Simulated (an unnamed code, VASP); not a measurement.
# SnGe in two plane-wave programs, part 2 of 3

Wanted: the spread between two codes on one cell, functional and k mesh. The cell is generated by rule, not measured, and may not be a known phase. The cell is taken from a series of runs on this material, whose earlier steps may have relaxed or scaled it; both programs get it as it stands.

VASP 6.6.1 and the unnamed code.

So far: The starting structure; the unnamed code: zone-centre phonons, PBEsol.

**3. VASP: zone-centre phonons, PBEsol**

Level of this step: PBEsol; plane waves and PAW (Sn_d, Ge_d); invented cell (VASP).

The same cell, functional, mesh and smearing now go to VASP, with its own data sets and cutoff.

Lines of VASP's logs that name or quote its potential files are left out.

INCAR reads:

```
SYSTEM = SnGe
PREC = Accurate
ENCUT = 500
EDIFF = 1E-08
NELM = 120
ISMEAR = 1
SIGMA = 0.15
LREAL = .FALSE.
ALGO = Normal
GGA = PS
NBANDS = 34
LORBIT = 11
LWAVE = .FALSE.
LCHARG = .FALSE.
ISIF = 2
IBRION = 8
LASPH = .TRUE.
GGA_COMPAT = .FALSE.
KPAR = 2
```

POSCAR reads:

```
SnGe
1.0
    2.8240536188     -3.0443765820      0.0000000000
    2.8240536188      3.0443765820      0.0000000000
    0.0000000000      0.0000000000      5.2533607294
Sn Ge
2 2
Direct
    0.1434208462      0.8565791538      0.2500000000
    0.8565791538      0.1434208462      0.7500000000
    0.3864039236      0.6135960764      0.7500000000
    0.6135960764      0.3864039236      0.2500000000
```

KPOINTS reads:

```
Automatic mesh
0
Gamma
10 10 8
0 0 0
```

Potentials, in the order of the species: Sn_d and Ge_d (PBE family, release 64).

On the command line:

```bash
mpirun -np 2 vasp_std
```

Output:

```text
[banner, memory and clock lines left out]
running    2 mpi-ranks, on    1 nodes
 distrk:  each k-point on    1 cores,    2 groups
 distr:  one band on    1 cores,    1 groups

 POSCAR found type information on POSCAR SnGe
 POSCAR found :  2 types and       4 ions
|                                                                             |
|               ----> ADVICE to this user running VASP <----                  |
|                                                                             |
|     You enforced a specific xc type in the INCAR file but a different       |
|     [... a line on the potential file left out ...]
|     I HOPE YOU KNOW WHAT YOU ARE DOING!                                     |
|                                                                             |

 LDA part: xc-table for (Slater+PW92), standard interpolation
 POSCAR, INCAR and KPOINTS ok, starting setup
 FFT: planning ... GRIDC
 FFT: planning ... GRID_SOFT
 FFT: planning ... GRID
 WAVECAR not read
 entering main loop
       N       E                     dE             d eps       ncg     rms          rms(c)
DAV:   1     0.495439188812E+03    0.49544E+03   -0.28075E+04 11782   0.373E+03
DAV:   2     0.714164997750E+02   -0.42402E+03   -0.41736E+03 10556   0.742E+02
DAV:   3    -0.130496360781E+02   -0.84466E+02   -0.83590E+02 11634   0.228E+02
DAV:   4    -0.179639322324E+02   -0.49143E+01   -0.48710E+01 12232   0.622E+01
DAV:   5    -0.180785613927E+02   -0.11463E+00   -0.11454E+00 13226   0.999E+00    0.330E+00
DAV:   6    -0.179810326556E+02    0.97529E-01   -0.18426E-01 13294   0.428E+00    0.183E+00
DAV:   7    -0.179588443136E+02    0.22188E-01   -0.94409E-02 12714   0.298E+00    0.317E-01
DAV:   8    -0.179571475722E+02    0.16967E-02   -0.13287E-02 12706   0.118E+00    0.847E-02
DAV:   9    -0.179571396881E+02    0.78841E-05   -0.93495E-04 13168   0.282E-01    0.463E-02
DAV:  10    -0.179571448669E+02   -0.51787E-05   -0.92278E-05 14696   0.867E-02    0.203E-02
DAV:  11    -0.179571433926E+02    0.14743E-05   -0.19068E-05 13780   0.449E-02    0.312E-03
DAV:  12    -0.179571426167E+02    0.77590E-06   -0.32834E-06 12362   0.225E-02    0.186E-03
DAV:  13    -0.179571426196E+02   -0.29358E-08   -0.16153E-07 13732   0.325E-03    0.621E-04
DAV:  14    -0.179571426390E+02   -0.19380E-07   -0.18630E-08  6526   0.169E-03    0.270E-04
DAV:  15    -0.179571426418E+02   -0.28376E-08   -0.71602E-09  6024   0.938E-04
   1 F= -.17957143E+02 E0= -.17957542E+02  d E =0.119874E-02
 Linear response reoptimize wavefunctions to high precision
DAV:   1    -0.179571426441E+02   -0.23247E-08   -0.21393E-09  6712   0.411E-04
DAV:   2    -0.179571426442E+02   -0.32742E-10   -0.39311E-10  5828   0.181E-04
 Linear response DOF=           6
 Linear response progress:
  Degree of freedom:   1/  6
       N       E                     dE             d eps       ncg     rms          rms(c)
RMM:   1    -0.215097010734E+00   -0.21510E+00    0.52593E-01 20943   0.727E+00
RMM:   2    -0.220795187349E+00   -0.56982E-02   -0.20090E-02 31681   0.843E-01    0.629E-02
RMM:   3    -0.220996561420E+00   -0.20137E-03   -0.25848E-03 33288   0.333E-01    0.241E-02
RMM:   4    -0.220965702273E+00    0.30859E-04   -0.43301E-04 34795   0.149E-01    0.157E-02
RMM:   5    -0.220964173034E+00    0.15292E-05   -0.86301E-05 33168   0.698E-02    0.379E-03
RMM:   6    -0.220968910555E+00   -0.47375E-05   -0.19055E-05 33669   0.323E-02    0.218E-03
RMM:   7    -0.220974298097E+00   -0.53875E-05   -0.49588E-06 33730   0.150E-02    0.755E-04
RMM:   8    -0.220974566453E+00   -0.26836E-06   -0.18317E-06 34537   0.785E-03    0.923E-04
RMM:   9    -0.220973873864E+00    0.69259E-06   -0.51319E-07 34904   0.413E-03    0.137E-03
RMM:  10    -0.220976328423E+00   -0.24546E-05   -0.16694E-07 33845   0.218E-03    0.291E-04
RMM:  11    -0.220976719297E+00   -0.39087E-06   -0.92809E-08 34557   0.113E-03    0.141E-04
RMM:  12    -0.220976915915E+00   -0.19662E-06   -0.19338E-07 34353   0.634E-04    0.970E-05
RMM:  13    -0.220977126981E+00   -0.21107E-06   -0.86231E-08 34623   0.376E-04    0.503E-05
RMM:  14    -0.220977513098E+00   -0.38612E-06   -0.71342E-08 33857   0.249E-04    0.977E-05
RMM:  15    -0.220977376683E+00    0.13641E-06   -0.99208E-08 33609   0.163E-04    0.576E-05
RMM:  16    -0.220977280675E+00    0.96008E-07   -0.65361E-08 34650   0.122E-04    0.211E-05
RMM:  17    -0.220977257785E+00    0.22891E-07   -0.24931E-08 34503   0.102E-04    0.872E-06
RMM:  18    -0.220977254533E+00    0.32520E-08   -0.28018E-08 30330   0.894E-05    0.745E-06
 first order change of Fermi-energy  -0.10349E-03
 force on displaced ion       1 direction 1 :  -4.492  -0.003   0.000
 Linear response progress:
  Degree of freedom:   2/  6
       N       E                     dE             d eps       ncg     rms          rms(c)
[...]
RMM:   5    -0.220363823511E+00    0.89287E-05   -0.80331E-05 19974   0.719E-02    0.801E-03
RMM:   6    -0.220366152269E+00   -0.23288E-05   -0.16876E-05 18956   0.327E-02    0.126E-03
RMM:   7    -0.220368098328E+00   -0.19461E-05   -0.41107E-06 19123   0.161E-02    0.850E-04
RMM:   8    -0.220369365019E+00   -0.12667E-05   -0.10737E-06 20313   0.792E-03    0.481E-04
RMM:   9    -0.220369992383E+00   -0.62736E-06   -0.22755E-07 19792   0.443E-03    0.331E-04
[...]
RMM:  23    -0.225874055691E+00    0.10882E-07   -0.80044E-08 29094   0.782E-05    0.157E-06
RMM:  24    -0.225874053514E+00    0.21770E-08   -0.90946E-08 29712   0.779E-05    0.855E-07
 first order change of Fermi-energy  -0.40934E-04
 force on displaced ion       1 direction 3 :   0.000   0.001  -3.255
 Linear response progress:
  Degree of freedom:   4/  6
       N       E                     dE             d eps       ncg     rms          rms(c)
RMM:   1    -0.189813628677E+00   -0.18981E+00    0.69023E+00 25261   0.335E+01
RMM:   2    -0.197135594680E+00   -0.73220E-02   -0.13875E-02 31995   0.676E-01    0.470E-02
RMM:   3    -0.197218470566E+00   -0.82876E-04   -0.11634E-03 32960   0.204E-01    0.275E-02
RMM:   4    -0.197203969577E+00    0.14501E-04   -0.12443E-04 34001   0.710E-02    0.536E-03
RMM:   5    -0.197210641089E+00   -0.66715E-05   -0.23537E-05 31456   0.253E-02    0.263E-03
RMM:   6    -0.197221228916E+00   -0.10588E-04   -0.39299E-06 33127   0.991E-03    0.763E-04
RMM:   7    -0.197223445433E+00   -0.22165E-05    0.39448E-07 33090   0.429E-03    0.568E-04
RMM:   8    -0.197227162890E+00   -0.37175E-05   -0.15762E-07 33114   0.225E-03    0.102E-04
RMM:   9    -0.197227169911E+00   -0.70206E-08   -0.14322E-06 34355   0.118E-03    0.755E-05
RMM:  10    -0.197227318576E+00   -0.14866E-06   -0.16946E-06 35522   0.676E-04    0.435E-05
RMM:  11    -0.197227611285E+00   -0.29271E-06   -0.13554E-06 33899   0.413E-04    0.302E-05
RMM:  12    -0.197227958533E+00   -0.34725E-06   -0.96542E-07 33722   0.273E-04    0.462E-06
RMM:  13    -0.197227926674E+00    0.31859E-07   -0.65277E-07 35349   0.184E-04    0.173E-05
RMM:  14    -0.197228042418E+00   -0.11574E-06   -0.45940E-07 34114   0.137E-04    0.700E-06
RMM:  15    -0.197228093484E+00   -0.51065E-07   -0.30993E-07 35232   0.106E-04    0.404E-06
RMM:  16    -0.197228094325E+00   -0.84149E-09   -0.21886E-07 33051   0.862E-05    0.655E-06
RMM:  17    -0.197228142873E+00   -0.48548E-07   -0.14912E-07 35344   0.760E-05    0.155E-06
RMM:  18    -0.197228148065E+00   -0.51921E-08   -0.99900E-08 34321   0.679E-05    0.200E-06
 first order change of Fermi-energy   0.15711E-03
 force on displaced ion       3 direction 1 :  -4.797   0.006   0.000
 Linear response progress:
  Degree of freedom:   5/  6
       N       E                     dE             d eps       ncg     rms          rms(c)
RMM:   1    -0.189183648498E+00   -0.18918E+00    0.68401E+00 15208   0.335E+01
RMM:   2    -0.196662160381E+00   -0.74785E-02   -0.13387E-02 18311   0.713E-01    0.456E-02
RMM:   3    -0.196781640544E+00   -0.11948E-03   -0.94750E-04 18644   0.222E-01    0.264E-02
RMM:   4    -0.196827695796E+00   -0.46055E-04   -0.12275E-04 19161   0.764E-02    0.604E-03
RMM:   5    -0.196832587095E+00   -0.48913E-05   -0.21586E-05 20132   0.282E-02    0.246E-03
RMM:   6    -0.196831374838E+00    0.12123E-05   -0.32398E-06 19217   0.960E-03    0.842E-04
RMM:   7    -0.196831493546E+00   -0.11871E-06   -0.10211E-06 20403   0.375E-03    0.337E-04
RMM:   8    -0.196831533959E+00   -0.40413E-07   -0.34457E-07 20663   0.159E-03    0.147E-04
RMM:   9    -0.196831656086E+00   -0.12213E-06   -0.43739E-07 20676   0.777E-04    0.492E-05
RMM:  10    -0.196831697316E+00   -0.41231E-07   -0.38240E-07 20275   0.414E-04    0.306E-05
RMM:  11    -0.196831803432E+00   -0.10612E-06   -0.28091E-07 21127   0.242E-04    0.198E-05
RMM:  12    -0.196832020669E+00   -0.21724E-06   -0.23286E-07 20282   0.157E-04    0.507E-06
RMM:  13    -0.196831965074E+00    0.55595E-07   -0.20170E-07 20246   0.109E-04    0.610E-06
RMM:  14    -0.196831997760E+00   -0.32686E-07   -0.15206E-07 21377   0.823E-05    0.374E-06
RMM:  15    -0.196832039509E+00   -0.41749E-07   -0.10065E-07 20631   0.687E-05    0.130E-06
RMM:  16    -0.196832024172E+00    0.15337E-07   -0.68513E-08 19675   0.601E-05    0.160E-06
RMM:  17    -0.196832035857E+00   -0.11685E-07   -0.40864E-08 18953   0.552E-05    0.557E-07
RMM:  18    -0.196832040069E+00   -0.42119E-08   -0.28120E-08 18448   0.525E-05    0.319E-07
 first order change of Fermi-energy  -0.64773E-01
 force on displaced ion       3 direction 2 :   0.000  -2.164   0.000
 Linear response progress:
  Degree of freedom:   6/  6
       N       E                     dE             d eps       ncg     rms          rms(c)
RMM:   1    -0.193232645500E+00   -0.19323E+00    0.69218E+00 22220   0.335E+01
RMM:   2    -0.200455040592E+00   -0.72224E-02   -0.14269E-02 26951   0.658E-01    0.375E-02
RMM:   3    -0.200539285677E+00   -0.84245E-04   -0.10692E-03 29240   0.195E-01    0.205E-02
RMM:   4    -0.200540817154E+00   -0.15315E-05   -0.73310E-05 28754   0.604E-02    0.444E-03
RMM:   5    -0.200539450507E+00    0.13666E-05   -0.40500E-05 27933   0.214E-02    0.227E-03
RMM:   6    -0.200536286379E+00    0.31641E-05    0.65302E-06 29000   0.818E-03    0.739E-04
RMM:   7    -0.200538208139E+00   -0.19218E-05   -0.62842E-06 28359   0.350E-03    0.311E-04
RMM:   8    -0.200539955248E+00   -0.17471E-05   -0.97071E-06 28634   0.172E-03    0.992E-05
RMM:   9    -0.200539132887E+00    0.82236E-06   -0.33719E-06 29810   0.873E-04    0.570E-05
RMM:  10    -0.200539197309E+00   -0.64422E-07   -0.22430E-06 30308   0.492E-04    0.317E-05
RMM:  11    -0.200539241288E+00   -0.43980E-07   -0.13850E-06 30438   0.288E-04    0.145E-05
RMM:  12    -0.200539359075E+00   -0.11779E-06   -0.13994E-06 30067   0.186E-04    0.470E-06
RMM:  13    -0.200539335247E+00    0.23828E-07   -0.84204E-07 30810   0.131E-04    0.179E-06
RMM:  14    -0.200539328530E+00    0.67173E-08   -0.82444E-07 29457   0.100E-04    0.172E-06
RMM:  15    -0.200539330679E+00   -0.21495E-08   -0.54289E-07 29976   0.815E-05    0.127E-06
RMM:  16    -0.200539313849E+00    0.16830E-07   -0.33341E-07 28250   0.705E-05    0.101E-06
RMM:  17    -0.200539318135E+00   -0.42861E-08   -0.22914E-07 28848   0.643E-05    0.657E-07
RMM:  18    -0.200539322659E+00   -0.45240E-08   -0.36062E-07 26599   0.602E-05    0.521E-07
RMM:  19    -0.200539331308E+00   -0.86490E-08   -0.36583E-07 24883   0.578E-05    0.653E-07
RMM:  20    -0.200539319707E+00    0.11602E-07   -0.24398E-07 23824   0.563E-05    0.129E-06
RMM:  21    -0.200539320005E+00   -0.29793E-09   -0.15979E-07 22344   0.553E-05    0.101E-06
RMM:  22    -0.200539318257E+00    0.17474E-08   -0.11927E-07 21944   0.548E-05    0.104E-06
RMM:  23    -0.200539318739E+00   -0.48167E-09   -0.81933E-08 22007   0.544E-05    0.906E-07
 first order change of Fermi-energy   0.58791E-04
 force on displaced ion       3 direction 3 :   0.000   0.001  -2.211
 Linear response finished
```

(Continued in part 3 of 3.)

[Lines on the potential files, build, host, timing and source positions are cut from VASP's logs without a mark.]

[Logs are printed without paths, hosts, clocks, repeated set-up lines and the standing remarks that a program may print on its own settings, such as how far it seeks lower states.]

[Hosts, paths, dates, database ids (printed as entryN), source tags and the programs' standing remarks are cut or masked in the printed files.]
